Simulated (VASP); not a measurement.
# SnS in VASP: single point with HSE06

Aim: the single point of SnS with HSE06.

Everything below comes from runs of VASP 6.6.1. Logs are shortened: lines on timing, memory, paths and dates and some standing lists are left out, and cuts for length are marked.

## Step 1: The cell of the first run

The cell holds a slab with vacuum, 4 atoms: a = 4.488 Å, b = 3.988 Å, c = 29.669 Å, α = 90.00°, β = 90.00°, γ = 90.00°.

## Step 2: Single point, HSE06 (uniaxial y strain +1.0%)

The input, POSCAR:

```
SnS
1.0
    4.4881942160      0.0000000000      0.0000000000
    0.0000000000      3.9881318317      0.0000000000
    0.0000000000      0.0000000000     29.6690969569
Sn S
2 2
Direct
    0.1081182593      0.0000000000      0.3693601538
    0.6081182593      0.5000000000      0.2710368232
    0.4918817407      0.5000000000      0.3559384665
   -0.0081182593      0.0000000000      0.2844585105
```

The input, INCAR.step1:

```
  PREC = Accurate
  ENCUT = 400
  EDIFF = 1E-5
  ISMEAR = 0
  SIGMA = 0.01
  LREAL = F
  LASPH = T
  NELM = 120
  ALGO = Normal
  ISIF = 2
  LWAVE = T
  LCHARG = F
  LDIPOL = T
  IDIPOL = 3
  DIPOL = 0.5 0.5 0.320
  NBANDS = 28
  GGA = PE
  GGA_COMPAT = F
  NELMDL = -8
```

The input, INCAR.step2:

```
  PREC = Accurate
  ENCUT = 400
  EDIFF = 1E-6
  ISMEAR = 0
  SIGMA = 0.01
  LREAL = F
  LASPH = T
  NELM = 120
  ALGO = Normal
  ISIF = 2
  LWAVE = F
  LCHARG = F
  LDIPOL = T
  IDIPOL = 3
  DIPOL = 0.5 0.5 0.320
  GGA = PE
  LHFCALC = T
  HFSCREEN = 0.2079
  PRECFOCK = Normal
  NBANDS = 28
  ISTART = 1
  GGA_COMPAT = F
```

The input, KPOINTS:

```
regular mesh
0
Gamma
  4 4 1
```

Potentials or basis: VASP PAW PBE potentials, release 64 (Sn_d, S).

The run is started by

```
> cat potpaw_PBE.64/Sn_d/POTCAR potpaw_PBE.64/S/POTCAR > POTCAR
> cp INCAR.step1 INCAR
> mpirun -np 1 vasp_std > vasp.out
> cp INCAR.step2 INCAR
> mpirun -np 1 vasp_std > vasp.out
```

OUTCAR:

```text
PREC = Accurate
   ENCUT = 400
   EDIFF = 1E-6
   ISMEAR = 0
   LREAL = F
   LASPH = T
   NELM = 120
   ISIF = 2
   GGA = PE
   LHFCALC = T
   HFSCREEN = 0.2079
   PRECFOCK = Normal
   ISTART = 1

 ion  position               nearest neighbor table
   1  0.108  0.000  0.369-   4 2.57   3 2.66   3 2.66
   2  0.608  0.500  0.271-   3 2.57   4 2.66   4 2.66
   3  0.492  0.500  0.356-   2 2.57   1 2.66   1 2.66
   4  0.992  0.000  0.284-   1 2.57   2 2.66   2 2.66

  LATTYP: Found a simple orthorhombic cell.
 ALAT       =     3.9881318317
 B/A-ratio  =     1.1253876264
 C/A-ratio  =     7.4393470951

  Lattice vectors:

 A1 = (   0.0000000000,  -3.9881318317,   0.0000000000)
 A2 = (   4.4881942160,   0.0000000000,   0.0000000000)
 A3 = (   0.0000000000,   0.0000000000,  29.6690969569)

Analysis of symmetry for initial positions (statically):
=====================================================================
 Subroutine PRICEL returns:
 Original cell was already a primitive cell.

 Routine SETGRP: Setting up the symmetry group for a
 simple orthorhombic supercell.

 Subroutine GETGRP returns: Found  4 space group operations
 (whereof  2 operations were pure point group operations)
 out of a pool of  8 trial point group operations.

The static configuration has the point symmetry C_1h.
 The point group associated with its full space group is C_2v.

Analysis of symmetry for dynamics (positions and initial velocities):
=====================================================================
 Subroutine PRICEL returns:
 Original cell was already a primitive cell.

 Routine SETGRP: Setting up the symmetry group for a
 simple orthorhombic supercell.

 Subroutine GETGRP returns: Found  4 space group operations
 (whereof  2 operations were pure point group operations)
 out of a pool of  8 trial point group operations.

The dynamic configuration has the point symmetry C_1h.
 The point group associated with its full space group is C_2v.

 Subroutine INISYM returns: Found  4 space group operations
 (whereof  2 operations are pure point group operations),
 and found     1 'primitive' translations

----------------------------------------------------------------------------------------

                                     Primitive cell

  volume of cell :     531.0623

  direct lattice vectors                    reciprocal lattice vectors
     4.488194216  0.000000000  0.000000000     0.222806757  0.000000000  0.000000000
     0.000000000  3.988131832  0.000000000     0.000000000  0.250743968  0.000000000
     0.000000000  0.000000000 29.669096957     0.000000000  0.000000000  0.033705104

  length of vectors
     4.488194216  3.988131832 29.669096957     0.222806757  0.250743968  0.033705104

  position of ions in fractional coordinates (direct lattice)
     0.108118259  0.000000000  0.369360154
     0.608118259  0.500000000  0.271036823
     0.491881741  0.500000000  0.355938466
     0.991881741  0.000000000  0.284458511

  ion indices of the primitive-cell ions
   primitive index   ion index
                 1           1
                 2           2
                 3           3
                 4           4

----------------------------------------------------------------------------------------

 KPOINTS: regular mesh

Automatic generation of k-mesh.
 Grid dimensions read from file:
 generate k-points for:    4    4    1

 Generating k-lattice:

  Cartesian coordinates                     Fractional coordinates (reciprocal lattice)
     0.055701689  0.000000000  0.000000000     0.250000000  0.000000000  0.000000000
     0.000000000  0.062685992  0.000000000     0.000000000  0.250000000  0.000000000
     0.000000000  0.000000000  0.033705104     0.000000000  0.000000000  1.000000000

  Length of vectors
     0.055701689  0.062685992  0.033705104

  Shift w.r.t. Gamma in fractional coordinates (k-lattice)
     0.000000000  0.000000000  0.000000000

 Subroutine IBZKPT returns following result:
 ===========================================

 Found      9 irreducible k-points:

 Following reciprocal coordinates:
            Coordinates               Weight
  0.000000  0.000000  0.000000      1.000000
  0.250000  0.000000  0.000000      2.000000
  0.500000  0.000000  0.000000      1.000000
  0.000000  0.250000  0.000000      2.000000
  0.250000  0.250000  0.000000      4.000000
  0.500000  0.250000  0.000000      2.000000
  0.000000  0.500000  0.000000      1.000000
  0.250000  0.500000  0.000000      2.000000
  0.500000  0.500000  0.000000      1.000000
   k-points           NKPTS =      9   k-points in BZ     NKDIM =     16   number of bands    NBANDS=     28
   number of dos      NEDOS =    301   number of ions     NIONS =      4
   total plane-waves  NPLWV = 164640
   dimension x,y,z NGX =    30 NGY =   28 NGZ =  196
   dimension x,y,z NGXF=    60 NGYF=   56 NGZF=  392
   ions per type =               2   2
   NGX,Y,Z   is equivalent  to a cutoff of  11.11, 11.67, 10.98 a.u.
   NGXF,Y,Z  is equivalent  to a cutoff of  22.22, 23.34, 21.97 a.u.
 SYSTEM =  unknown system
   PREC   = accura    normal or accurate (medium, high low for compatibility)
   ISTART =      1    job   : 0-new  1-cont  2-samecut
   ICHARG =      0    charge: 1-file 2-atom 10-const
   ISPIN  =      1    spin polarized calculation?
   LNONCOLLINEAR =      F non collinear calculations
   LSORBIT =      F    spin-orbit coupling
   LASPH  =      T    aspherical Exc in radial PAW
   ENCUT  =  400.0 eV  29.40 Ry    5.42 a.u.   7.32  6.50 48.38*2*pi/ulx,y,z
   NELM   =    120;   NELMIN=  2; NELMDL=  0     # of ELM steps
   EDIFF  = 0.1E-05   stopping-criterion for ELM
   LREAL  =      F    real-space projection
   EDIFFG = 0.1E-04   stopping-criterion for IOM
   NSW    =      0    number of steps for IOM
   IBRION =     -1    ionic relax: 0-MD 1-quasi-New 2-CG
   NFREE  =      0    steps in history (QN), initial steepest desc. (CG)
   ISIF   =      2    stress and relaxation
   ISYM   =      3    0-nonsym 1-usesym 2-fastsym
   POTIM  = 0.5000    time-step for ionic-motion
   TEBEG  =    0.0;   TEEND  =   0.0 temperature during run
   PSTRESS=    0.0 pullay stress
   NELECT =      40.0000    total number of electrons
   NUPDOWN=      -1.0000    fix difference up-down
   EMIN   =  10.00;   EMAX   =-10.00  energy-range for DOS
   EFERMI =   0.00;   METHOD = LEGACY
   ISMEAR =     0;   SIGMA  =   0.01  broadening in eV -4-tet -1-fermi 0-gaus
   EFERMI_NEDOS =   21; number of points for ismear=-14 and -15
   IALGO  =     38    algorithm
   IMIX   =      1    mixing-type and parameters
     AMIX     =   0.40;   BMIX     =  1.00
     AMIX_MAG =   1.60;   BMIX_MAG =  1.00
  volume/ion in A,a.u.               =     132.77       895.95
  Fermi-wavevector in a.u.,A,eV,Ry     =   0.691374  1.306507  6.503557  0.477998
  Thomas-Fermi vector in A             =   1.773007
   LORBIT       =      0    0 simple, 1 ext, 2 COOP (PROOUT), +10 PAW based schemes
   GGA     = PE    functional components
   LHFCALC =     T    Hartree Fock is set to
   PRECFOCK=normal    Normal, Fast or Accurate (Low or Medium for compatibility)
   ENCUT4O =  -1.0   cutoff for four orbital integrals eV
   NKREDX  =     1    reduce k-point grid by
   NKREDY  =     1    reduce k-point grid by
   NKREDZ  =     1    reduce k-point grid by
   AEXX    =    0.2500 exact exchange contribution
   HFSCREEN=    0.2079 screening length (either q_TF or 0.3 A-1)
   HFSCREENC=   0.2079 screening length for correlation (either q_TF or 0.3 A-1)
   ENCUTFOCK=  -1.0 apply spherical cutoff to Coloumb kernel
   IVDW    =     0    specifies the selected vdW correction
   LEPSILON=     F    determine dielectric tensor
   LRPA    =     F    only Hartree local field effects (RPA)
 non-spin polarized calculation
 Gauss-broadening in eV      SIGMA  =   0.01
  energy-cutoff  :      400.00
  volume of cell :      531.06
 maximum number of plane-waves:      9667
 NGX is ok and might be reduce to    30
  NGX = 24; NGY = 20; NGZ =150

 number of electron      40.0000015 magnetization

 dipolmoment           0.000000      0.000000     -0.000019 electrons x Angstroem

 Free energy of the ion-electron system (eV)
  ---------------------------------------------------
  ext. energy  EPLUGINS =         0.00000000
  ---------------------------------------------------
  free energy    TOTEN  =       -21.01444538 eV

  energy without entropy =      -21.01444538  energy(sigma->0) =      -21.01444538

 E-fermi :  -3.2527     XC(G=0):  -1.8582

 val. band max:       -3.3060096263   @ k =   0.0000   0.0000   0.0000
 cond. band min:      -0.7759021136   @ k =   0.0000   0.0000   0.0000
 fundamental gap:      2.5301075127
 Fermi energy:        -3.2526606907

 k-point     1 :       0.0000    0.0000    0.0000
  band No.  band energies     occupation
      1     -26.1772      2.00000
      2     -26.1613      2.00000
      3     -26.1612      2.00000
      4     -26.1543      2.00000
      5     -26.1259      2.00000
      6     -26.1002      2.00000
[... 20 lines left out ...]
     27       2.2022      0.00000
     28       2.6699      0.00000

 k-point     2 :       0.2500    0.0000    0.0000
  band No.  band energies     occupation
      1     -26.1742      2.00000
      2     -26.1624      2.00000
      3     -26.1623      2.00000
      4     -26.1574      2.00000
      5     -26.1191      2.00000
      6     -26.1014      2.00000
[... 20 lines left out ...]
     27       2.5147      0.00000
     28       2.6373      0.00000

 k-point     3 :       0.5000    0.0000    0.0000
  band No.  band energies     occupation
      1     -26.1675      2.00000
      2     -26.1675      2.00000
      3     -26.1619      2.00000
      4     -26.1619      2.00000
      5     -26.1074      2.00000
      6     -26.1074      2.00000
[... 151 lines left out ...]
      3     -26.1392      2.00000
      4     -26.1392      2.00000
      5     -26.1088      2.00000
      6     -26.1088      2.00000
[... 20 lines left out ...]
     27       3.8381      0.00000
     28       3.8382      0.00000

 k-point     9 :       0.5000    0.5000    0.0000
  band No.  band energies     occupation
      1     -26.1892      2.00000
      2     -26.1892      2.00000
      3     -26.1387      2.00000
      4     -26.1387      2.00000
      5     -26.1067      2.00000
      6     -26.1067      2.00000
[... 20 lines left out ...]
     27       4.8376      0.00000
     28       4.8376      0.00000

------------------------ aborting loop because EDIFF is reached ----------------------------------------

 vacuum level on the upper side and lower side of the slab       (xc-potential included)         0.002         0.002

  FORCE on cell =-STRESS in cart. coord.  units (eV):
  Direction    XX          YY          ZZ          XY          YZ          ZX
  --------------------------------------------------------------------------------------
  -------------------------------------------------------------------------------------
  Total       -0.5354154     -0.5316289     -0.3075975      0.0000000      0.0000000      0.0000000
  in kB       -1.6153104     -1.6038867     -0.9279998      0.0000000      0.0000000      0.0000000
  external PRESSURE =      -1.3823990 kB  Pullay stress =       0.0000000 kB

 VOLUME and BASIS-vectors are now :
 -----------------------------------------------------------------------------
  energy-cutoff  :      400.00
  volume of cell :      531.06
      direct lattice vectors                 reciprocal lattice vectors
     4.488194216  0.000000000  0.000000000     0.222806757  0.000000000  0.000000000
     0.000000000  3.988131832  0.000000000     0.000000000  0.250743968  0.000000000
     0.000000000  0.000000000 29.669096957     0.000000000  0.000000000  0.033705104

 POSITION                                       TOTAL-FORCE (eV/Angst)
 -----------------------------------------------------------------------------------
      0.48526      0.00000     10.95858        -0.015205      0.000000     -0.077549
      2.72935      1.99407      8.04142        -0.015205      0.000000      0.077549
      2.20766      1.99407     10.56037         0.015205      0.000000     -0.004623
      4.45176      0.00000      8.43963         0.015205      0.000000      0.004623
 -----------------------------------------------------------------------------------
    total drift:                                0.000604      0.000000     -0.000005

  FREE ENERGIE OF THE ION-ELECTRON SYSTEM (eV)
  ---------------------------------------------------
  free  energy   TOTEN  =       -21.0144453767 eV

  energy  without entropy=      -21.0144453767  energy(sigma->0) =      -21.01444538

 vacuum level on the upper side and lower side of the slab         1.931         1.931
```

Run time: 38 min. Hardware: 1 thread of Intel Xeon 8259CL, shared host; peak memory 0.62 GiB.

Results:

```
Free energy            : -21.0144 eV
Largest force          : 0.079 eV/Å
Band gap on the k mesh : 2.53 eV
```

Forces on the atoms (eV/Å):
```
Sn  -0.015  0.000 -0.078
Sn  -0.015  0.000  0.078
S    0.015  0.000 -0.005
S    0.015  0.000  0.005
```

Levels at points of the mesh, in eV from the valence-band top:
```
           k point  band 17  band 18  band 19  band 20  band 21  band 22  band 23  band 24
(0.00, 0.00, 0.00)    -3.15    -1.75    -1.63     0.00     2.53     3.86     4.42     4.72
(0.50, 0.00, 0.00)    -2.14    -2.14    -0.34    -0.34     2.86     2.86     4.51     4.51
(0.00, 0.50, 0.00)    -2.12    -2.12    -0.69    -0.69     2.58     2.58     3.94     3.94
(0.50, 0.50, 0.00)    -3.45    -3.45    -1.25    -1.25     4.28     4.28     5.10     5.10
```

Caveat: the cell differs from its parent crystal (uniaxial y strain +1.0%); the PAW data sets were made with another functional, which shifts forces and pressure a little; spin-orbit coupling is left out, which moves the levels of the heavy elements.
